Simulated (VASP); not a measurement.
# Tl2CrS4 (a cell with a defect) in VASP: single point with r2SCAN

Aim: the single point of Tl2CrS4 (a cell with a defect) with r2SCAN.

Everything below comes from runs of VASP 6.6.1. Logs are shortened: lines on timing, memory, paths and dates and some standing lists are left out, and cuts for length are marked.

## (1) The crystal as given

The cell holds a defect, 7 atoms: a = 6.120 Å, b = 3.534 Å, c = 7.524 Å, α = 88.74°, β = 73.77°, γ = 90.10°.

The cell was built by a generator and needn't be a form met in nature.

## (2) Single point, r2SCAN

The input, POSCAR:

```
Tl2CrS4
1.0
    5.3027180000      3.0549000000      0.0264870000
   -1.7696230000      3.0584510000      0.0412460000
    1.7523320000      1.1078560000      7.2331530000
Tl S Cr
2 4 1
Direct
    0.3284720000      0.4480690000      0.5081130000
    0.8306140000      0.9672020000      0.4959220000
    0.1337190000      0.5151570000      0.1759060000
    0.6393230000      0.9567070000      0.1452280000
    0.4175450000      0.9556670000      0.8007730000
    0.8766020000      0.5047380000      0.8081470000
    0.9788930000      0.9460170000      0.0110220000
```

The input, INCAR.step1:

```
SYSTEM = Tl2CrS4
PREC     = Accurate       ! precision mode
ENCUT    = 520            ! plane-wave cutoff, eV
ISMEAR   = -1             ! smearing method
SIGMA    = 0.0159         ! smearing width, eV
LREAL    = .False.        ! projectors in reciprocal space
LASPH    = .True.         ! aspherical terms in the spheres
NELM     = 100            ! most SCF steps
NBANDS   = 40             ! bands
GGA      = PE             ! functional
ALGO     = Normal         ! electronic algorithm
EDIFF    = 1E-4           ! SCF threshold, eV
LWAVE    = .True.         ! write WAVECAR
LCHARG   = .False.        ! write CHGCAR
```

The input, INCAR.step2:

```
SYSTEM = Tl2CrS4
PREC     = Accurate       ! precision mode
ENCUT    = 520            ! plane-wave cutoff, eV
EDIFF    = 1E-6           ! SCF threshold, eV
ISMEAR   = -1             ! smearing method
SIGMA    = 0.0159         ! smearing width, eV
LREAL    = .False.        ! projectors in reciprocal space
LASPH    = .True.         ! aspherical terms in the spheres
NELM     = 100            ! most SCF steps
ALGO     = Normal         ! electronic algorithm
ISIF     = 2              ! what is computed and relaxed
LWAVE    = .False.        ! write WAVECAR
LCHARG   = .True.         ! write CHGCAR
METAGGA  = R2SCAN         ! meta-GGA
LMIXTAU  = .True.       
LELF     = .True.         ! ELF
LVHAR    = .True.       
NBANDS   = 40             ! bands
ISTART   = 1
```

The input, KPOINTS:

```
Automatic mesh
0
Gamma
  3 5 3
  0 0.5 0
```

Potentials or basis: VASP PAW PBE potentials, release 64 (Tl_d, S, Cr_pv).

The run is started by

```console
> cat potpaw_PBE.64/Tl_d/POTCAR potpaw_PBE.64/S/POTCAR potpaw_PBE.64/Cr_pv/POTCAR > POTCAR
> cp INCAR.step1 INCAR
> mpirun -np 1 vasp_std > vasp.out
> cp INCAR.step2 INCAR
> mpirun -np 1 vasp_std > vasp.out
```

OUTCAR:

```text
SYSTEM = Tl2CrS4
   PREC = Accurate
   ENCUT = 520
   EDIFF = 1E-6
   ISMEAR = -1
   LREAL = .False.
   LASPH = .True.
   NELM = 100
   ISIF = 2
   METAGGA = R2SCAN
   ISTART = 1

 ion  position               nearest neighbor table
   1  0.328  0.448  0.508-   5 2.95   5 3.03   6 3.05   3 3.06   4 3.34   4 3.38   2 3.49   2 3.51
                             2 3.55   2 3.58
   2  0.831  0.967  0.496-   5 2.90   6 2.91   3 3.08   6 3.13   4 3.17   3 3.21   1 3.49   7 3.51
                             1 3.51   1 3.55   1 3.58
   3  0.134  0.515  0.176-   7 2.31   7 2.69   1 3.06   2 3.08   2 3.21
   4  0.639  0.957  0.145-   7 2.04   2 3.17   1 3.34   1 3.38
   5  0.418  0.956  0.801-   7 2.71   2 2.90   1 2.95   1 3.03
   6  0.877  0.505  0.808-   7 2.41   7 2.65   2 2.91   1 3.05   2 3.13
   7  0.979  0.946  0.011-   4 2.04   3 2.31   6 2.41   6 2.65   3 2.69   5 2.71   2 3.51

  LATTYP: Found a triclinic cell.
 ALAT       =     8.2421183062
 B/A-ratio  =     0.4287429401
 C/A-ratio  =     0.7425031138
 COS(alpha) =     0.0018245440
 COS(beta)  =     0.2558986343
 COS(gamma) =     0.4086336482

  Lattice vectors:

 A1 = (   3.5219550000,  -1.9505950000,   7.1919070000)
 A2 = (   1.7696230000,  -3.0584510000,  -0.0412460000)
 A3 = (   5.3027180000,   3.0549000000,   0.0264870000)

Analysis of symmetry for initial positions (statically):
=====================================================================
 Subroutine PRICEL returns:
 Original cell was already a primitive cell.

 Routine SETGRP: Setting up the symmetry group for a
 triclinic supercell.

 Subroutine GETGRP returns: Found  1 space group operations
 (whereof  1 operations were pure point group operations)
 out of a pool of  2 trial point group operations.

The static configuration has the point symmetry C_1 .

Analysis of symmetry for dynamics (positions and initial velocities):
=====================================================================
 Subroutine PRICEL returns:
 Original cell was already a primitive cell.

 Routine SETGRP: Setting up the symmetry group for a
 triclinic supercell.

 Subroutine GETGRP returns: Found  1 space group operations
 (whereof  1 operations were pure point group operations)
 out of a pool of  2 trial point group operations.

The dynamic configuration has the point symmetry C_1 .

 Subroutine INISYM returns: Found  1 space group operations
 (whereof  1 operations are pure point group operations),
 and found     1 'primitive' translations

[... 108 lines left out ...]
   ISIF   =      2    stress and relaxation
   ISYM   =      2    0-nonsym 1-usesym 2-fastsym
   POTIM  = 0.5000    time-step for ionic-motion
   TEBEG  =    0.0;   TEEND  =   0.0 temperature during run
   PSTRESS=    0.0 pullay stress
   NELECT =      62.0000    total number of electrons
   NUPDOWN=      -1.0000    fix difference up-down
   EMIN   =  10.00;   EMAX   =-10.00  energy-range for DOS
   EFERMI =   0.00;   METHOD = LEGACY
   ISMEAR =    -1;   SIGMA  =   0.02  broadening in eV -4-tet -1-fermi 0-gaus
   EFERMI_NEDOS =   21; number of points for ismear=-14 and -15
   IALGO  =     38    algorithm
   IMIX   =      4    mixing-type and parameters
     AMIX     =   0.40;   BMIX     =  1.00
     AMIX_MAG =   1.60;   BMIX_MAG =  1.00
  volume/ion in A,a.u.               =      22.31       150.58
  Fermi-wavevector in a.u.,A,eV,Ry     =   1.203140  2.273605 19.695056  1.447546
  Thomas-Fermi vector in A             =   2.338902
   LORBIT       =      0    0 simple, 1 ext, 2 COOP (PROOUT), +10 PAW based schemes
   METAGGA = R2SCAN    functional components
   LHFCALC =     F    Hartree Fock is set to
   AEXX    =    0.0000 exact exchange contribution
   IVDW    =     0    specifies the selected vdW correction
   LEPSILON=     F    determine dielectric tensor
   LRPA    =     F    only Hartree local field effects (RPA)
 non-spin polarized calculation
  energy-cutoff  :      520.00
  volume of cell :      156.20
 maximum number of plane-waves:      4223
 NGX is ok and might be reduce to    48
   NGX = 23   NGY = 13   NGZ = 27

 number of electron      62.0000006 magnetization

 Free energy of the ion-electron system (eV)
  ---------------------------------------------------
  ext. energy  EPLUGINS =         0.00000000
  ---------------------------------------------------
  free energy    TOTEN  =      -153.27067335 eV

  energy without entropy =     -153.26348842  energy(sigma->0) =     -153.26708089

 E-fermi :   4.8396     XC(G=0): -10.5383

 val. band max:        4.8250728959   @ k =   0.3333   0.3000   0.3333
 cond. band min:       4.8414813967   @ k =   0.3333  -0.3000   0.3333
 fundamental gap:      0.0164085008
 Fermi energy:         4.8396183667

 k-point     1 :      -0.0000    0.1000    0.0000
  band No.  band energies     occupation
      1     -40.6723      2.00000
      2     -40.6043      2.00000
      3     -40.4946      2.00000
      4      -9.1737      2.00000
      5      -8.0340      2.00000
      6      -7.8209      2.00000
[... 978 lines left out ...]
     39      10.5225      0.00000
     40      10.6696      0.00000

------------------------ aborting loop because EDIFF is reached ----------------------------------------

  FORCE on cell =-STRESS in cart. coord.  units (eV):
  Direction    XX          YY          ZZ          XY          YZ          ZX
  --------------------------------------------------------------------------------------
  -------------------------------------------------------------------------------------
  Total       -2.9725095     -3.7656183     -2.5503480      0.3170333     -1.2575740     -1.0957949
  in kB      -30.4906103    -38.6259490    -26.1602755      3.2519793    -12.8996057    -11.2401505
  external PRESSURE =     -31.7589449 kB  Pullay stress =       0.0000000 kB

 VOLUME and BASIS-vectors are now :
 -----------------------------------------------------------------------------
  energy-cutoff  :      520.00
  volume of cell :      156.20
      direct lattice vectors                 reciprocal lattice vectors
     5.302718000  3.054900000  0.026487000     0.141339477  0.082411173 -0.046863851
    -1.769623000  3.058451000  0.041246000    -0.141279718  0.245263324 -0.003338444
     1.752332000  1.107856000  7.233153000     0.000288058 -0.001700359  0.138442942

 POSITION                                       TOTAL-FORCE (eV/Angst)
 -----------------------------------------------------------------------------------
      1.83926      2.93676      3.70244         0.134880      0.168735      0.677503
      3.56195      6.04499      3.64897        -0.082271      0.118079     -0.017634
      0.10569      2.17896      1.29714        -1.046434     -0.702521     -1.285676
      1.95163      5.04000      1.10685         0.119400      0.311147      0.379876
      1.92617      5.08556      5.84259        -1.111184     -0.515847      0.222443
      5.17132      5.11696      5.88949         1.538218      0.871340      0.629992
      3.53601      5.89598      0.14467         0.447391     -0.250932     -0.606504
 -----------------------------------------------------------------------------------
    total drift:                               -0.002311     -0.001115      0.012181

  FREE ENERGIE OF THE ION-ELECTRON SYSTEM (eV)
  ---------------------------------------------------
  free  energy   TOTEN  =      -153.2706733546 eV

  energy  without entropy=     -153.2634884200  energy(sigma->0) =     -153.26708089
```

OUTCAR.step1:

```text
SYSTEM = Tl2CrS4
   PREC = Accurate
   ENCUT = 520
   ISMEAR = -1
   LREAL = .False.
   LASPH = .True.
[... 1233 lines left out ...]
      1.92617      5.08556      5.84259        -0.978625     -0.470985      0.338089
      5.17132      5.11696      5.88949         1.368584      0.758734      0.636671
      3.53601      5.89598      0.14467         0.553973     -0.065650     -0.667221
 -----------------------------------------------------------------------------------
    total drift:                                0.000640      0.003023     -0.000797

  FREE ENERGIE OF THE ION-ELECTRON SYSTEM (eV)
  ---------------------------------------------------
  free  energy   TOTEN  =       -30.1485805050 eV

  energy  without entropy=      -30.1414273701  energy(sigma->0) =      -30.14500394
```

Wall time 21 min (1 thread of AMD EPYC 7R13 (Zen 3), shared host); peak memory 0.33 GiB.

Results:

- Free energy: -153.2707 eV
- Pressure: -3.2 GPa
- Largest force: 1.877 eV/Å
- Band gap on the k mesh: none (metal or under the smearing width)

Forces in eV/Å, atoms in the order of the input:
```
Tl   0.135  0.169  0.678
Tl  -0.082  0.118 -0.018
S   -1.046 -0.703 -1.286
S    0.119  0.311  0.380
S   -1.111 -0.516  0.222
S    1.538  0.871  0.630
Cr   0.447 -0.251 -0.607
```

Caveat: the PAW data sets were made with another functional, which shifts forces and pressure a little; the run has no spin polarisation.
